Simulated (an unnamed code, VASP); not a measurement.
**TaSeS (1T TaSSe monolayer): VASP beside the unnamed code**

Wanted: the spread between two codes on one cell, functional and k mesh. Of the first pair: The structure shown is the start of the unnamed-code relaxation below; VASP solves that cell, so the two are compared at the walk's first step.

Main program and level: unnamed code; plane waves, with VASP 6.6.1 beside it; PBE.

## 1. The starting structure

The cell holds 3 atoms: 1 Ta, 1 S and 1 Se. Its edges and angles: a = 3.461 Å, b = 3.461 Å, c = 16.250 Å, α = 90.0°, β = 90.0°, γ = 120.0°. As first built, before any earlier steps moved the atoms or strained the cell (in the runner's words): own sheet built from covalent radii; start for a relaxation. Vacuum lies along c.

## 2. The unnamed code: relaxation, PBE

The unnamed code runs on its default PAW (the set named soft_2) files.

The two programs are compared at the cell with which this relaxation starts, whose forces are those of its first step.

input.yaml reads:

```yaml
crystal:
  lattice:
    - [3.4608296874, 0.0, 0.0]
    - [-1.7304148437, 2.9971664275, 0.0]
    - [0.0, 0.0, 16.25]
  atoms:
    - { symbol: Ta, position: [0.0, 0.0, 0.5039212149] }
    - { symbol: S, position: [0.3333333333, 0.6666666667, 0.5949611637] }
    - { symbol: Se, position: [0.6666666667, 0.3333333333, 0.4011176114] }
kpoints:
  mp_grid: { grid: [8, 8, 1] }
scf:
  occupations: { method: fermi_dirac, width: 0.05 }
  max_iter: 100
hamiltonian:
  xc: pbe
relax:
  adjacent_minimum: "off"
  f_tol: 0.01
  max_steps: 60
  cell: { fix: [c, alpha, beta] }
```

Launch:

```console
dft run input.yaml --threads 4 --pin off --max-ram 10240MiB --backend cpu --events-out ev --progress --plain --runs-dir out
```

Numbers of over 12 decimals in the logs are rounded to 6 here.

Output:

```text
Engine: dft, x86_64-unknown-linux-gnu
Pseudopotentials: kind: paw
Pseudopotential: Ta, paw, valence charge 13, recommended cutoff 420 eV (normal), Ta.paw
Pseudopotential: S, paw, valence charge 6, recommended cutoff 420 eV (normal), S.paw
Pseudopotential: Se, paw, valence charge 16, recommended cutoff 420 eV (normal), Se.paw
Functional definition: PBE
  parameter kappa = 0.804
  parameter beta = 0.066725
  exchange = pbe_x(kappa = kappa, mu = beta*pi^2/3)
  correlation = pbe_c(beta = beta)
Crystal: 3 atoms, lattice volume = 168.556 Å³
Basis set: ecut = 420 eV, 3265 PW (Γ), exchange–correlation on 48×48×240 points (8 copies of the dense FFT grid, shifted against one another)
Bands: 22, of which v1, the nominal top of the filled ones, is band 18 counted from 1 (17 counted from 0)
Symmetry: 6 space group operations
Space group: P3m1 (ITA 156), of the structure as read, at distance tolerance 5.5e-5 Å
k-points: 10 of 64 (time reversal used)
Non-local potential: Ta, projectors of the file, l = 0: 3, l = 1: 2, l = 2: 2, l = 3: 1
Non-local potential: S, projectors of the file, l = 0: 2, l = 1: 2, l = 2: 2
Non-local potential: Se, projectors of the file, l = 0: 2, l = 1: 2, l = 2: 3, l = 3: 1
PAW form: soft (Blöchl's): semilocal exchange-correlation on the pseudo side does not see the compensation charge
PAW one-centre angular grid: Ta, 590 points (default); XC on 64 Gauss nodes
PAW one-centre angular grid: S, 110 points (default); XC on 64 Gauss nodes
PAW one-centre angular grid: Se, 590 points (default); XC on 64 Gauss nodes
Initial density: superposition of atomic densities (neutral atoms: chi_scale 0, normalization atom), corrected by the library's trained network
Initial wavefunctions: pseudopotential atomic-orbital guess
Functional: x = pbe(κ = 0.804, μ = 0.219515), c = pbe(β = 0.066725)
SCF iter   1: F=—  HF=-16306.105952 eV  |F-HF|=—  |Δ(HF+E_count)|=         —  Δρ=1.30e-3  dr2=3.45e-3  ethr=1.77e-3  ⟨swp⟩=8.6  Hψ=1158  notcnv=0
preconditioner: auto → LDOS  [insulator: Δε(μ)=0.154 eV  Ē_g=8.368 eV  σ=0.050 eV  W_gap=0.56  n_scr=16 (ndim 8)  ℏωp=11.8 eV  f_vac=0.602  D(μ)=3.04/eV (n_scr^D=8)  ε∞_Penn≈3.0  β→1.0]
SCF iter   2: F=—  HF=-16306.109232 eV  |F-HF|=—  |Δ(HF+E_count)|=   3.28e-3  Δρ=6.70e-4  dr2=1.31e-3  ethr=9.85e-6  ⟨swp⟩=2.9  Hψ=584  notcnv=0
SCF iter   3: F=—  HF=-16306.108942 eV  |F-HF|=—  |Δ(HF+E_count)|=   2.89e-4  Δρ=2.21e-4  dr2=1.02e-4  ethr=3.73e-6  ⟨swp⟩=2.0  Hψ=305  notcnv=0
SCF iter   4: F=—  HF=-16306.108948 eV  |F-HF|=—  |Δ(HF+E_count)|=   5.03e-6  Δρ=5.69e-5  dr2=1.16e-5  ethr=2.92e-7  ⟨swp⟩=2.1  Hψ=308  notcnv=0
SCF iter   5: F=—  HF=-16306.108918 eV  |F-HF|=—  |Δ(HF+E_count)|=   2.95e-5  Δρ=2.25e-5  dr2=1.82e-6  ethr=3.32e-8  ⟨swp⟩=2.0  Hψ=278  notcnv=0
SCF iter   6: F=—  HF=-16306.108918 eV  |F-HF|=—  |Δ(HF+E_count)|=   9.10e-8  Δρ=7.09e-6  dr2=1.86e-7  ethr=5.20e-9  ⟨swp⟩=2.0  Hψ=302  notcnv=0
SCF iter   7: F=-16306.108918 eV  HF=-16306.108918 eV  |F-HF|=1.06e-8  |Δ(HF+E_count)|=   1.69e-8  Δρ=2.68e-6  dr2=1.73e-8  ethr=2.86e-10  ⟨swp⟩=5.0  Hψ=817  notcnv=0
SCF 1 converged in 7 iterations: F = -16306.108918 eV  dr2 = 1.73e-8
  greatest PAW one-centre occupation: 1.000 electrons in one spin orbital (limit 2), on the Se atom at site 2 (counted from 0), in its partial waves of l = 2
relax step   1: F+E_penalty+E_count = -16306.10891817 eV  Δ(F+E_penalty+E_count) = +0.000e0 eV  max|allowed force component| = 2.506e-1 eV/Å  Δτ_max = 0.0000 Å  P = -0.015 GPa  Ω = 168.556 Å³  fix = [c, alpha, beta]  reactions: c +0.358 GPa  (7 SCF iters, dr2 threshold 1.00e-7 eV, accepted)
[...]
relax step   2: F+E_penalty+E_count = -16306.10588588 eV  Δ(F+E_penalty+E_count) = +3.032e-3 eV  max|allowed force component| = 3.856e-1 eV/Å  Δτ_max = 0.0487 Å  P = -0.343 GPa  Ω = 165.365 Å³  energy of the carried Pulay correction = +1.873e-4 eV  fix = [c, alpha, beta]  (6 SCF iters, dr2 threshold 3.00e-7 eV, rejected (line search))
[...]
relax step   3: F+E_penalty+E_count = -16306.11340768 eV  Δ(F+E_penalty+E_count) = -4.490e-3 eV  max|allowed force component| = 4.000e-2 eV/Å  Δτ_max = 0.0192 Å  P = +0.037 GPa  Ω = 166.725 Å³  energy of the carried Pulay correction = +1.070e-4 eV  fix = [c, alpha, beta]  reactions: c +0.055 GPa  (9 SCF iters, accepted)
[...]
relax step   4: F+E_penalty+E_count = -16306.11346961 eV  Δ(F+E_penalty+E_count) = -6.193e-5 eV  max|allowed force component| = 4.649e-3 eV/Å  Δτ_max = 0.0022 Å  P = -0.013 GPa  Ω = 166.749 Å³  energy of the carried Pulay correction = +1.057e-4 eV  fix = [c, alpha, beta]  reactions: c -0.014 GPa  (5 SCF iters, dr2 threshold 1.00e-7 eV, accepted)
[...]
relax step   5: F+E_penalty+E_count = -16306.11336426 eV  Δ(F+E_penalty+E_count) = +1.053e-4 eV  max|allowed force component| = 4.618e-3 eV/Å  Δτ_max = 0.0000 Å  P = -0.013 GPa  Ω = 166.749 Å³  fix = [c, alpha, beta]  reactions: c -0.014 GPa  stress off target by 1.29e-2 GPa on what of the cell is left free  SCF on the basis re-selected at this cell (its energy is not comparable with the rows above)  (5 SCF iters)
basis re-selected at this cell: Δ(F+E_penalty+E_count) = +1.053e-4 eV, ΔP = -0.001 GPa vs the last step (what re-selecting the basis moved, of the pressure what is left beyond the Pulay correction that the steps carried, after the strain that the cell walked since its last selection, with what the two solves' SCF thresholds leave and, on support functions, any second-order correction that the steps lacked; it is no m [...]
SCF converged after 5 iterations
Free energy (F): -16306.113364 eV
Harris-Foulkes:  -16306.113364 eV  (|F-HF|=3.64e-12)
Internal energy: -16306.090731 eV  (E = F + TS)
E sigma→0 (E₀):  -16306.102048 eV
Entropy (-TS):   -0.022633 eV (-7.544 meV/atom)
Fermi energy:    1.075473 eV
--- Per-component energies (eV) ---
  E_band       = -887.760709
  E_kinetic    = 590.379061
  E_local      = -18539.026474  (includes V_loc(G=0)·N_el)
  E_nonlocal   = -553.430515
  E_hartree    = 8951.278508
  E_xc         = -419.765418
  E_vxc        = -389.595900  (∫ρ·V_xc dr)
  E_paw        = -10907.909168  (= ΣΔE_a)
  E_vpaw       = 101.356296  (= ΣTr[D̂ρ^β])
  E_aug_tail   = -0.000422  (compensation charges beyond the density's cutoff)
  E_ewald      = 4572.383697
  E_smearing   = -0.022633  (= −TS)
  E_closure    = 0.000000  (closes the sum)
  Σ components = -16306.113364   (vs F -16306.113364, Δ=0.00e0)
--- Forces (eV/Å), atoms counted from 1 ---
  atom   1  Ta    -0.00000000     0.00000000    -0.00062781
  atom   2  S      0.00000000     0.00000000    -0.00398982
  atom   3  Se    -0.00000000     0.00000000     0.00461751
  max |Σ_I F_I| component: 1.18e-7 eV/Å
--- Stress (GPa, compression-positive) ---
       -0.012925       0.000000       0.000000
        0.000000      -0.012925      -0.000000
        0.000000      -0.000000      -0.013733
  P = ⅓ Tr σ = -0.0132 GPa (-0.132 kbar)
--- Relaxed structure (4 steps of the walk, 3 accepted, 1 SCFs on fresh bases) ---
  F+E_penalty+E_count = -16306.11336426 eV   max|allowed force component| = 4.618e-3 eV/Å   (the final SCF, on the basis selected at the relaxed cell)
  cell:  # Å, volume = 166.7488 Å³
    - [3.442226, -1.3769781109552073e-18, 0]
    - [-1.721113, 2.981055, 0]
    - [0, 0, 16.25]
  atoms:
    - { symbol: Ta, position: [0, 0, 0.504399] }
    - { symbol: S, position: [0.333333, 0.666667, 0.595721] }
    - { symbol: Se, position: [0.666667, 0.333333, 0.399879] }
```

Elapsed: 3.7 s, on 4 threads of AMD EPYC 9R14 (Zen 4), shared host; peak memory 0.52 GiB.

In the SCF lines HF is the Harris–Foulkes energy and dr2 the Hartree energy of the density residual, in eV; the loop may stop once dr2 is under the threshold and the program's other checks hold. Hψ counts applications of the Hamiltonian.

## 3. VASP: single point, PBE, start cell, pair 1

The same cell, functional, mesh and smearing now go to VASP, with its own data sets.

Lines of VASP's logs that name or quote its potential files are left out.

INCAR reads:

```
SYSTEM = TaSeS
PREC = Accurate
ENCUT = 400
EDIFF = 1E-06
NELM = 120
ISMEAR = -1
SIGMA = 0.05
LREAL = .FALSE.
ALGO = Normal
GGA = PE
NBANDS = 17
LASPH = .TRUE.
LORBIT = 11
LWAVE = .FALSE.
LCHARG = .FALSE.
ISIF = 2
GGA_COMPAT = .FALSE.
```

POSCAR reads:

```
TaSeS
1.0
    3.4608300000      0.0000000000      0.0000000000
   -1.7304150000      2.9971660000      0.0000000000
    0.0000000000      0.0000000000     16.2500000000
Ta S Se
1 1 1
Direct
    0.0000000000      0.0000000000      0.5039212308
    0.3333333889      0.6666667779      0.5949611692
    0.6666666111      0.3333332221      0.4011176000
```

KPOINTS reads:

```
Automatic mesh
0
Gamma
8 8 1
0 0 0
```

Potentials, in the order of the species: Ta_pv, S and Se (PBE family, release 64).

Launch:

```console
mpirun -np 1 vasp_std
```

Output:

```text
[banner, memory and clock lines left out]
running    1 mpi-ranks, on    1 nodes
 distrk:  each k-point on    1 cores,    1 groups
 distr:  one band on    1 cores,    1 groups

 POSCAR found type information on POSCAR TaS Se
 POSCAR found :  3 types and       3 ions
 LDA part: xc-table for (Slater+PW92), standard interpolation
 POSCAR, INCAR and KPOINTS ok, starting setup
 FFT: planning ... GRIDC
 FFT: planning ... GRID_SOFT
 FFT: planning ... GRID
 WAVECAR not read
 entering main loop
       N       E                     dE             d eps       ncg     rms          rms(c)
DAV:   1     0.103149347030E+03    0.10315E+03   -0.94868E+03   420   0.839E+02
DAV:   2    -0.147531446165E+02   -0.11790E+03   -0.11614E+03   457   0.198E+02
DAV:   3    -0.235229824500E+02   -0.87698E+01   -0.87389E+01   478   0.525E+01
DAV:   4    -0.236481798644E+02   -0.12520E+00   -0.12499E+00   495   0.701E+00
DAV:   5    -0.236517540620E+02   -0.35742E-02   -0.35731E-02   464   0.109E+00    0.164E+01
DAV:   6    -0.222739333100E+02    0.13778E+01   -0.66276E+00   417   0.153E+01    0.830E+00
DAV:   7    -0.221663801460E+02    0.10755E+00   -0.10782E+00   439   0.543E+00    0.309E+00
DAV:   8    -0.221391445784E+02    0.27236E-01   -0.20126E-01   472   0.274E+00    0.756E-01
DAV:   9    -0.221367186899E+02    0.24259E-02   -0.97897E-03   486   0.662E-01    0.282E-01
DAV:  10    -0.221355724104E+02    0.11463E-02   -0.36310E-03   501   0.380E-01    0.923E-02
DAV:  11    -0.221352855119E+02    0.28690E-03   -0.51356E-04   494   0.132E-01    0.580E-02
DAV:  12    -0.221351220718E+02    0.16344E-03   -0.14174E-04   487   0.654E-02    0.330E-02
DAV:  13    -0.221350369612E+02    0.85111E-04   -0.14375E-04   453   0.535E-02    0.135E-02
DAV:  14    -0.221350889904E+02   -0.52029E-04   -0.75896E-05   405   0.350E-02    0.123E-02
DAV:  15    -0.221351303267E+02   -0.41336E-04   -0.21404E-05   447   0.200E-02    0.102E-02
DAV:  16    -0.221351801336E+02   -0.49807E-04   -0.80754E-06   474   0.132E-02    0.468E-03
DAV:  17    -0.221352321040E+02   -0.51970E-04   -0.23162E-06   387   0.672E-03    0.203E-03
DAV:  18    -0.221352798590E+02   -0.47755E-04   -0.22956E-06   391   0.436E-03    0.335E-03
DAV:  19    -0.221352922144E+02   -0.12355E-04   -0.83614E-07   345   0.255E-03    0.480E-04
DAV:  20    -0.221352944957E+02   -0.22813E-05   -0.10024E-07   373   0.111E-03    0.376E-04
DAV:  21    -0.221352951383E+02   -0.64257E-06   -0.23228E-08   337   0.547E-04
   1 F= -.22135295E+02 E0= -.22123264E+02  d E =-.240627E-01
```

[end of part 1 of 2]

[Lines on the potential files, build, host, timing and source positions are cut from VASP's logs without a mark.]

[Logs are printed without paths, hosts, clocks, repeated set-up lines and the standing remarks that a program may print on its own settings, such as how far it seeks lower states.]

[Hosts, paths, dates, database ids (printed as entryN), source tags and the programs' standing remarks are cut or masked in the printed files.]

[VASP runs that did not converge can be left out without a line of their own.]
